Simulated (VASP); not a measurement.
Computed with rev-vdW-DF2, VASP's PBE PAW potentials (set 64) (plane waves; VASP).

A VASP calculation is set up with these files.

**INCAR**
```
! general
SYSTEM    =  TiSe2
PREC      =  Accurate
ENCUT     =  520
LREAL     =  .FALSE.
LASPH     =  .TRUE.
ICHARG    =  11

! electronic loop
EDIFF     =  1E-7
NELM      =  100
ALGO      =  Normal
LMAXMIX   =  4

! smearing
ISMEAR    =  0
SIGMA     =  0.05

! functional
GGA       =  MK
LUSE_VDW  =  .TRUE.
AGGAC     =  0.0
PARAM1    =  0.1234568
PARAM2    =  0.7114
ZAB_VDW   =  -1.8867

! output
LWAVE     =  .FALSE.
LCHARG    =  .FALSE.
LORBIT    =  11
```

### POSCAR
```
TiSe2
3.522140
  0.4999999536  -0.8660253432   0.0000000000
  0.4999999536   0.8660253432   0.0000000000
  0.0000000000   0.0000000000   1.7009228384
Ti Se
1 2
Cartesian
  0.0000000000   0.0000000000   0.0000000000
  0.4999999536   0.2886756917   0.4389468947
  0.4999999536  -0.2886756917   1.2619759437
```

### KPOINTS
```
k-points along high-symmetry lines
10
Line-mode
Reciprocal
  0.000000   0.000000   0.000000 ! GAMMA
  0.500000  -0.000000   0.000000 ! M

  0.500000  -0.000000   0.000000 ! M
  0.333333   0.333333   0.000000 ! K

  0.333333   0.333333   0.000000 ! K
  0.000000   0.000000   0.000000 ! GAMMA

  0.000000   0.000000   0.000000 ! GAMMA
  0.000000   0.000000   0.500000 ! A

  0.000000   0.000000   0.500000 ! A
  0.500000  -0.000000   0.500000 ! L

  0.500000  -0.000000   0.500000 ! L
  0.333333   0.333333   0.500000 ! H

  0.333333   0.333333   0.500000 ! H
  0.000000   0.000000   0.500000 ! A

  0.500000  -0.000000   0.500000 ! L
  0.500000  -0.000000   0.000000 ! M

  0.333333   0.333333   0.500000 ! H
  0.333333   0.333333   0.000000 ! K
```

POTCAR, in this order: Ti_sv Se (PBE.64 set). Program: vasp_std. Read from the step before: CHGCAR.

Output of the run:

**OUTCAR**
```
 ion  position               nearest neighbor table
   1  0.000  0.000  0.000-   2 2.55   3 2.55   3 2.55   2 2.55   3 2.55   2 2.55
   2  0.333  0.667  0.258-   1 2.55   1 2.55   1 2.55
   3  0.667  0.333  0.742-   1 2.55   1 2.55   1 2.55
  LATTYP: Found a hexagonal cell.
 ALAT       =     3.5221397335
 C/A-ratio  =     1.7009229672
 Subroutine PRICEL returns:
 Original cell was already a primitive cell.
 Subroutine GETGRP returns: Found 12 space group operations
The static configuration has the point symmetry D_3d.
The dynamic configuration has the point symmetry D_3d.
 Subroutine INISYM returns: Found 12 space group operations
   k-points           NKPTS =     90   k-points in BZ     NKDIM =     90   number of bands    NBANDS=     16
   number of dos      NEDOS =    301   number of ions     NIONS =      3
   total plane-waves  NPLWV =  37632
   dimension x,y,z NGX =    28 NGY =   28 NGZ =   48
   dimension x,y,z NGXF=    56 NGYF=   56 NGZF=   96
   ions per type =               1   2
   PREC   = accura    normal or accurate (medium, high low for compatibility)
   ISTART =      0    job   : 0-new  1-cont  2-samecut
   ICHARG =     11    charge: 1-file 2-atom 10-const
   ISPIN  =      1    spin polarized calculation?
   LNONCOLLINEAR =      F non collinear calculations
   LSORBIT =      F    spin-orbit coupling
   INIWAV =      1    electr: 0-lowe 1-rand  2-diag
   ENCUT  =  520.0 eV  38.22 Ry    6.18 a.u.   6.55  6.55 11.14*2*pi/ulx,y,z
   NELM   =    100;   NELMIN=  2; NELMDL= -5     # of ELM steps
   EDIFF  = 0.1E-06   stopping-criterion for ELM
   LREAL  =      F    real-space projection
   NLSPLINE    = F    spline interpolate recip. space projectors
   LMAXMIX     =    4 max onsite mixed and CHGCAR
   VOSKOWN=      0    Vosko Wilk Nusair interpolation
   EDIFFG = 0.1E-05   stopping-criterion for IOM
   NSW    =      0    number of steps for IOM
   NBLOCK =      1;   KBLOCK =      1    inner block; outer block
   IBRION =     -1    ionic relax: 0-MD 1-quasi-New 2-CG
   NFREE  =      0    steps in history (QN), initial steepest desc. (CG)
   ISIF   =      2    stress and relaxation
   ISYM   =      2    0-nonsym 1-usesym 2-fastsym
   TEIN   =    0.0    initial temperature
   TEBEG  =    0.0;   TEEND  =   0.0 temperature during run
   SMASS  =  -3.00    Nose mass-parameter (am)
   PSTRESS=    0.0 pullay stress
   NELECT =      24.0000    total number of electrons
   EFERMI =   0.00;   METHOD = LEGACY
   ISMEAR =     0;   SIGMA  =   0.05  broadening in eV -4-tet -1-fermi 0-gaus
   IALGO  =     38    algorithm
   LDIAG  =      T    sub-space diagonalisation (order eigenvalues)
   IMIX   =      4    mixing-type and parameters
     AMIX     =   0.40;   BMIX     =  1.00
     AMIX_MAG =   1.60;   BMIX_MAG =  1.00
     AMIN     =   0.10
   GGA     = MK    functional components
   VOSKOWN =     0    Vosko Wilk Nusair interpolation
   LHFCALC =     F    Hartree Fock is set to
   LHFONE  =     F    Hartree Fock one center treatment
   AEXX    =    0.0000 exact exchange contribution
   LUSE_VDW   =     T    switch on vdW DFT
   IVDW    =     0    specifies the selected vdW correction
   LEPSILON=     F    determine dielectric tensor
   LRPA    =     F    only Hartree local field effects (RPA)
  energy-cutoff  :      520.00
  volume of cell :       64.36
      direct lattice vectors                 reciprocal lattice vectors
     1.761069837 -3.050262502  0.000000000     0.283918326 -0.163920318  0.000000000
     1.761069837  3.050262502  0.000000000     0.283918326  0.163920318  0.000000000
     0.000000000  0.000000000  5.990888366     0.000000000  0.000000000  0.166920153
 k-point     1 :   0.0000 0.0000 0.0000  plane waves:    1763
 k-point     2 :   0.0556 0.0000 0.0000  plane waves:    1741
 k-point     3 :   0.1111 0.0000 0.0000  plane waves:    1735
 k-point     4 :   0.1667 0.0000 0.0000  plane waves:    1733
 k-point     5 :   0.2222 0.0000 0.0000  plane waves:    1735
 k-point     6 :   0.2778 0.0000 0.0000  plane waves:    1741
 k-point     7 :   0.3333 0.0000 0.0000  plane waves:    1744
...
```

### OSZICAR
```
       N       E                     dE             d eps       ncg     rms          rms(c)
DAV:   1     0.199322396549E+03    0.19932E+03   -0.11983E+04  2880   0.149E+03
DAV:   2     0.478052178955E+01   -0.19454E+03   -0.19292E+03  3320   0.370E+02
DAV:   3    -0.116582024926E+02   -0.16439E+02   -0.15886E+02  4672   0.981E+01
DAV:   4    -0.121353989136E+02   -0.47720E+00   -0.47489E+00  3352   0.165E+01
DAV:   5    -0.121588292897E+02   -0.23430E-01   -0.23426E-01  4488   0.286E+00
DAV:   6    -0.121590453461E+02   -0.21606E-03   -0.21605E-03  3312   0.269E-01
DAV:   7    -0.121590515274E+02   -0.61814E-05   -0.61817E-05  4576   0.359E-02
DAV:   8    -0.121590515808E+02   -0.53363E-07   -0.53213E-07  3424   0.343E-03
   1 F= -.12159052E+02 E0= -.12157146E+02  d E =-.381198E-02
```

OUTCAR:
```
 val. band max:        5.0511812882   @ k =   0.2778   0.0000   0.5000

 cond. band min:       5.0927408951   @ k =   0.0000   0.0000   0.5000



 k-point     1 :       0.0000    0.0000    0.0000
  band No.  band energies     occupation
      1     -52.6236      2.00000
      2     -28.9705      2.00000
      3     -28.9572      2.00000
      4     -28.9572      2.00000
      5      -9.1756      2.00000
      6      -7.7422      2.00000
      7      -0.5820      2.00000
      8       2.5416      2.00000
      9       2.5416      2.00000
     10       5.0209      1.88712
     11       5.2461      0.00000
     12       5.2461      0.00000
     13       5.3325      0.00000
     14       5.3325      0.00000
     15       5.3954      0.00000
     16       8.0692      0.00000

 k-point     2 :       0.0556    0.0000    0.0000
  band No.  band energies     occupation
      1     -52.6234      2.00000
      2     -28.9699      2.00000
      3     -28.9599      2.00000
      4     -28.9578      2.00000
      5      -9.1418      2.00000
      6      -7.7303      2.00000
      7      -0.5368      2.00000
      8       2.4578      2.00000
      9       2.5511      2.00000
     10       4.7751      2.00000
     11       4.9304      1.99997
     12       5.0154      1.91857
     13       5.3330      0.00000
     14       5.6189      0.00000
     15       5.6256      0.00000
     16       7.9536      0.00000

 k-point     3 :       0.1111    0.0000    0.0000
  band No.  band energies     occupation
      1     -52.6227      2.00000
      2     -28.9684      2.00000
      3     -28.9676      2.00000
      4     -28.9596      2.00000
      5      -9.0422      2.00000
      6      -7.6960      2.00000
      7      -0.4026      2.00000
      8       2.2382      2.00000
      9       2.5769      2.00000
     10       4.0399      2.00000
     11       4.5765      2.00000
     12       4.9350      1.99994
     13       5.2873      0.00000
     14       5.8017      0.00000
...
```

The density is held fixed in this step, so its total energy and stress have no physical meaning.

The compound is TiSe2 in the 1T layered structure. It was relaxed first.
